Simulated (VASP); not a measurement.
# CsRu2 (P4/mmm) in VASP: notebook

Aim: see how the results for CsRu2 move with the level of theory and the settings. Levels: PBE, RPBE. Tasks: relaxation of cell and atoms, relaxation of the atoms.

Everything below comes from runs of VASP 6.6.1. Logs are shortened: lines on timing, memory, paths and dates and some standing lists are left out, and cuts for length are marked.

### Step 1. Starting point

It takes space group P4/mmm (No. 123, tetragonal). The conventional cell has a = 4.984 Å, b = 4.984 Å, c = 3.065 Å, α = 90.00°, β = 90.00°, γ = 90.00°. Cs (site symmetry 4/mmm) has 8 Ru at 2.93 Å and 2 Cs at 3.06 Å as nearest neighbours. Ru (site symmetry mmm) is surrounded by 4 Cs at 2.93 Å and 2 Ru at 3.06 Å.

The cell was built by a generator and needn't be a form met in nature.

### Step 2. Relaxation of cell and atoms, PBE

Contents of INCAR:

```
SYSTEM = CsRu2
PREC = Accurate ; ENCUT = 600
EDIFF = 1E-7 ; ISMEAR = 1
SIGMA = 0.1 ; LREAL = .FALSE.
LASPH = .TRUE. ; NELM = 80
ALGO = Fast ; ISIF = 3
LWAVE = .FALSE. ; LCHARG = .FALSE.
GGA = PE ; IBRION = 2
NSW = 40 ; EDIFFG = -0.02
```

Contents of KPOINTS:

```
Automatic mesh
0
G
  6 6 9
  0 0 0
```

Contents of POSCAR:

```
CsRu2
1.0
    4.9841158000      0.0000000000      0.0000000000
    0.0000000000      4.9841158000      0.0000000000
    0.0000000000      0.0000000000      3.0646455100
Cs Ru
1 2
Direct
    0.0000000000      0.0000000000      0.0000000000
    0.5000000000      0.0000000000      0.5000000000
    0.0000000000      0.5000000000      0.5000000000
```

Potentials or basis: VASP PAW PBE potentials, release 64 (Cs_sv, Ru_pv).

Command:

```sh
$ cat potpaw_PBE.64/Cs_sv/POTCAR potpaw_PBE.64/Ru_pv/POTCAR > POTCAR
$ mpirun -np 1 vasp_std > vasp.out
```

OUTCAR:

```text
SYSTEM = CsRu2
   PREC = Accurate
   ENCUT = 600
   EDIFF = 1E-7
   ISMEAR = 1
   LREAL = .FALSE.
   LASPH = .TRUE.
   NELM = 80
   ISIF = 3
   GGA = PE
   IBRION = 2
   NSW = 40
   EDIFFG = -0.02

 ion  position               nearest neighbor table
   1  0.000  0.000  0.000-   2 2.93   3 2.93   2 2.93   3 2.93   3 2.93   3 2.93   2 2.93   2 2.93

   2  0.500  0.000  0.500-   1 2.93   1 2.93   1 2.93   1 2.93
   3  0.000  0.500  0.500-   1 2.93   1 2.93   1 2.93   1 2.93

  LATTYP: Found a simple tetragonal cell.
 ALAT       =     4.9841158000
 C/A-ratio  =     0.6148824853

  Lattice vectors:

 A1 = (   4.9841158000,   0.0000000000,   0.0000000000)
 A2 = (   0.0000000000,   4.9841158000,   0.0000000000)
 A3 = (   0.0000000000,   0.0000000000,   3.0646455100)

Analysis of symmetry for initial positions (statically):
=====================================================================
 Subroutine PRICEL returns:
 Original cell was already a primitive cell.

 Routine SETGRP: Setting up the symmetry group for a
 simple tetragonal supercell.

 Subroutine GETGRP returns: Found 16 space group operations
 (whereof 16 operations were pure point group operations)
 out of a pool of 16 trial point group operations.

The static configuration has the point symmetry D_4h.

Analysis of symmetry for dynamics (positions and initial velocities):
=====================================================================
 Subroutine PRICEL returns:
 Original cell was already a primitive cell.

 Routine SETGRP: Setting up the symmetry group for a
 simple tetragonal supercell.

 Subroutine GETGRP returns: Found 16 space group operations
 (whereof 16 operations were pure point group operations)
 out of a pool of 16 trial point group operations.

The dynamic configuration has the point symmetry D_4h.

 Subroutine INISYM returns: Found 16 space group operations
 (whereof 16 operations are pure point group operations),
 and found     1 'primitive' translations

----------------------------------------------------------------------------------------

                                     Primitive cell

  volume of cell :      76.1301

  direct lattice vectors                    reciprocal lattice vectors
     4.984115800  0.000000000  0.000000000     0.200637393  0.000000000  0.000000000
     0.000000000  4.984115800  0.000000000     0.000000000  0.200637393  0.000000000
     0.000000000  0.000000000  3.064645510     0.000000000  0.000000000  0.326302013

  length of vectors
     4.984115800  4.984115800  3.064645510     0.200637393  0.200637393  0.326302013

  position of ions in fractional coordinates (direct lattice)
     0.000000000  0.000000000  0.000000000
     0.500000000  0.000000000  0.500000000
     0.000000000  0.500000000  0.500000000
[... 102 lines left out ...]
   LORBIT       =      0    0 simple, 1 ext, 2 COOP (PROOUT), +10 PAW based schemes
   GGA     = PE    functional components
   LHFCALC =     F    Hartree Fock is set to
   AEXX    =    0.0000 exact exchange contribution
   IVDW    =     0    specifies the selected vdW correction
   LEPSILON=     F    determine dielectric tensor
   LRPA    =     F    only Hartree local field effects (RPA)
 conjugate gradient relaxation of ions
 non-spin polarized calculation
 RMM-DIIS sequential band-by-band and
 Methfessel and Paxton  Order N= 1 SIGMA  =   0.10
  energy-cutoff  :      600.00
  volume of cell :       76.13
 maximum number of plane-waves:      2560
 NGX is ok and might be reduce to    40
   NGX = 19   NGY = 19   NGZ = 13

--------------------------------------- Ionic step        1  -------------------------------------------

 number of electron      36.9999993 magnetization

 Free energy of the ion-electron system (eV)
  ---------------------------------------------------
  ext. energy  EPLUGINS =         0.00000000
  ---------------------------------------------------
  free energy    TOTEN  =       -10.33335961 eV

  energy without entropy =      -10.33435071  energy(sigma->0) =      -10.33368997

------------------------ aborting loop because EDIFF is reached ----------------------------------------

  FORCE on cell =-STRESS in cart. coord.  units (eV):
  Direction    XX          YY          ZZ          XY          YZ          ZX
  --------------------------------------------------------------------------------------
  -------------------------------------------------------------------------------------
  Total       -3.3103500     -3.3103500     -0.2759933      0.0000000      0.0000000      0.0000000
  in kB      -69.6671439    -69.6671439     -5.8083484      0.0000000      0.0000000      0.0000000
  external PRESSURE =     -48.3808787 kB  Pullay stress =       0.0000000 kB
[... 92 lines left out ...]
  FREE ENERGIE OF THE ION-ELECTRON SYSTEM (eV)
  ---------------------------------------------------
  free  energy   TOTEN  =       -10.6364348305 eV

  energy  without entropy=      -10.6368881109  energy(sigma->0) =      -10.63658592

 E-fermi :  10.1250     XC(G=0): -12.5369

 val. band max:       10.1216154419   @ k =   0.0000   0.0000   0.3333
 cond. band min:      10.1253927325   @ k =   0.3333   0.3333   0.2222
 fundamental gap:      0.0037772906
 Fermi energy:        10.1250174168

 k-point     1 :       0.0000    0.0000    0.0000
  band No.  band energies     occupation
      1     -34.4053      2.00000
      2     -34.4053      2.00000
      3     -32.9208      2.00000
      4     -32.1521      2.00000
      5     -31.8566      2.00000
      6     -31.8566      2.00000
[... 589 lines left out ...]
     21      10.7488     -0.00000
     22      12.0697     -0.00000

 [... further k-points ...]

[... ionic steps 4 to 30 ...]

--------------------------------------- Ionic step       31  -------------------------------------------

 number of electron      37.0000059 magnetization

------------------------ aborting loop because EDIFF is reached ----------------------------------------
[... 69 lines left out ...]
--------------------------------------- Ionic step       33  -------------------------------------------

 number of electron      37.0000073 magnetization

 Free energy of the ion-electron system (eV)
  ---------------------------------------------------
  ext. energy  EPLUGINS =         0.00000000
  ---------------------------------------------------
  free energy    TOTEN  =       -15.11886690 eV

  energy without entropy =      -15.12321032  energy(sigma->0) =      -15.12031470

 E-fermi :   6.4191     XC(G=0): -10.9238

 val. band max:        6.3853903931   @ k =   0.5000   0.5000   0.0000
 cond. band min:       6.4282875426   @ k =   0.3333   0.3333   0.0000
 fundamental gap:      0.0428971495
 Fermi energy:         6.4191064927

 k-point     1 :       0.0000    0.0000    0.0000
  band No.  band energies     occupation
      1     -36.6119      2.00000
      2     -36.6119      2.00000
      3     -35.7240      2.00000
      4     -35.6364      2.00000
      5     -35.6364      2.00000
      6     -35.4719      2.00000
[... 621 lines left out ...]
  FREE ENERGIE OF THE ION-ELECTRON SYSTEM (eV)
  ---------------------------------------------------
  free  energy   TOTEN  =       -15.1188668962 eV

  energy  without entropy=      -15.1232103182  energy(sigma->0) =      -15.12031470

 reached required accuracy - stopping structural energy minimisation
```

It took 15 min on 1 thread of Intel Xeon 6975P-C (Granite Rapids), shared host; peak memory 0.28 GiB.

Results:

| Quantity | Value |
| --- | --- |
| Free energy | -15.1189 eV |
| Relaxed volume | 23.13 Å³/atom |
| Relaxed cell | a = 3.518 Å, b = 3.518 Å, c = 5.605 Å, α = 90.00°, β = 90.00°, γ = 90.00° |
| Space group after relaxing (to 0.05 Å) | P4/mmm (No. 123) |
| Energy gained by relaxing | 1595.2 meV/atom |
| Ionic steps | 33 |
| Pressure after relaxing | 0.0 GPa |
| Band gap on the k mesh | none (metal or under the smearing width) |

Step by step:
```
step  energy change (eV)  largest force (eV/Å)  pressure (GPa)  volume (Å³)
   1              0.0000                0.0000           -4.84        76.13
   2             -0.2706                0.0000           -0.32        67.94
   3             -0.3031                0.0000            2.75        64.98
   4             -0.4687                0.0000            2.93        63.68
   5             -0.6211                0.0000            5.69        61.68
   6             -1.2352                0.0000           18.31        56.45
   7              3.5128                0.0000          149.94        42.55
   8             -1.3676                0.0000           30.01        53.57
   9             -0.5210                0.0000           66.87        48.40
  10             -1.0067                0.0000           51.63        50.12
  11             -1.0193                0.0000           51.91        50.12
  12             -1.0543                0.0000           52.82        50.10
  13             -1.1142                0.0000           55.11        50.04
  14             -1.1968                0.0000           59.62        49.87
  15             -1.1189                0.0000           71.82        49.31
  16             -1.2909                0.0000           70.67        49.72
  17             -1.6528                0.0000           69.40        50.89
  18             -1.4894                0.0000           66.90        52.94
  19             -1.7479                0.0000           68.16        51.89
  20             -2.1886                0.0000           60.77        52.98
  21             -3.2587                0.0000           41.59        56.32
  22             -4.4477                0.0000           13.69        63.43
  23             -4.0400                0.0000          -17.83        79.39
  24             -4.6667                0.0000           -1.53        69.39
  25             -4.6690                0.0000           -0.35        68.86
  26             -4.7045                0.0000            0.08        68.76
  27             -4.7686                0.0000            1.39        68.46
  28             -4.7234                0.0000            3.54        67.78
  29             -4.7779                0.0000            2.19        68.25
  30             -4.7781                0.0000            2.08        68.27
  31             -4.7822                0.0000            1.39        68.64
  32             -4.7848                0.0000           -0.65        69.74
  33             -4.7855                0.0000            0.02        69.39
```

Final structure:
```xyz
3
Lattice="3.5183 0.0000 0.0000 0.0000 3.5183 0.0000 0.0000 0.0000 5.6054" Properties=species:S:1:pos:R:3 pbc="T T T"
Cs    0.0000    0.0000    0.0000
Ru    1.7592    0.0000    2.8027
Ru    0.0000    1.7592    2.8027
```

Spin-orbit coupling is left out, which matters for the levels of Cs.

### Step 3. Relaxation of the atoms, RPBE

Contents of INCAR:

```
PREC = Accurate
ENCUT = 520
EDIFF = 1E-6
ISMEAR = 1
SIGMA = 0.1
LREAL = F
LASPH = T
NELM = 60
ALGO = Normal
ISIF = 2
LWAVE = F
LCHARG = F
GGA = RP
IBRION = 2
NSW = 60
EDIFFG = -0.02
```

Contents of KPOINTS:

```
regular mesh
0
Gamma
  6 6 9
```

POSCAR is that of step 2.

Potentials or basis: VASP PAW PBE potentials, release 64 (Cs_sv, Ru_pv).

Command:

```sh
$ cat potpaw_PBE.64/Cs_sv/POTCAR potpaw_PBE.64/Ru_pv/POTCAR > POTCAR
$ mpirun -np 1 vasp_std > vasp.out
```

It took 24 s on 1 thread of Intel Xeon 6975P-C (Granite Rapids), shared host; peak memory 0.23 GiB.

Results (log left out):

```yaml
Free_energy: -8.8418 eV
Pressure_after_relaxing: -2.7 GPa
Band_gap_on_the_k_mesh: none (metal or under the smearing width)
```

Stress tensor (GPa, compression positive):
```
-5.00  0.00  0.00
 0.00 -5.00  0.00
 0.00  0.00  1.79
```

Final structure:
```xyz
3
Lattice="4.9841 0.0000 0.0000 0.0000 4.9841 0.0000 0.0000 0.0000 3.0646" Properties=species:S:1:pos:R:3 pbc="T T T"
Cs    0.0000    0.0000    0.0000
Ru    2.4921    0.0000    1.5323
Ru    0.0000    2.4921    1.5323
```

Levels at points of the mesh, in eV from the Fermi level:
```csv
k point,band 16,band 17,band 18,band 19,band 20,band 21,band 22
"(0.00, 0.00, 0.00)",-0.71,-0.62,-0.62,0.28,0.28,0.33,2.29
"(0.50, 0.00, 0.00)",-0.62,-0.56,-0.19,0.18,0.18,0.21,1.83
"(0.50, 0.50, 0.00)",-0.08,-0.02,0.26,0.26,0.43,0.44,3.02
```

Caveat: the relaxation stopped at its first step, so nothing moved; the PAW data sets were made with another functional, which shifts forces and pressure a little. The run has no spin-orbit coupling, so splittings on Cs are missing.

### Step 4. The reference run

An earlier run on the cell as given: functional PBE; potentials or basis VASP PAW PBE potentials, release 64 (Cs_sv, Ru_pv); cutoff 520 eV; k mesh 6 × 6 × 9; occupations fermi-dirac, width 0.05 eV; no spin polarisation.

- Pressure: -4.7 GPa
- Band gap on the k mesh: none (metal or under the smearing width)

### Step 5. Summary

| task | level | cell | cutoff (eV) | smearing | gap on the mesh (eV) | pressure (GPa) |
| --- | --- | --- | --- | --- | --- | --- |
| relaxation of cell and atoms | PBE | relaxed | 600 | methfessel-paxton 0.1 eV | none | 0.0 |
| relaxation of the atoms | RPBE | atoms relaxed | 520 | methfessel-paxton 0.1 eV | none | -2.7 |
| single point | PBE | as given | 520 | fermi-dirac 0.05 eV | none | -4.7 |

Alike in all rows: potentials or basis VASP PAW PBE potentials, release 64 (Cs_sv, Ru_pv); no spin polarisation; k mesh 6 × 6 × 9.

Caveats: the relaxation stopped at its first step, so nothing moved (some runs); the PAW data sets were made with another functional, which shifts forces and pressure a little (some runs).

Total energies depend on the potentials used, so only differences within one code and one set of settings carry meaning.
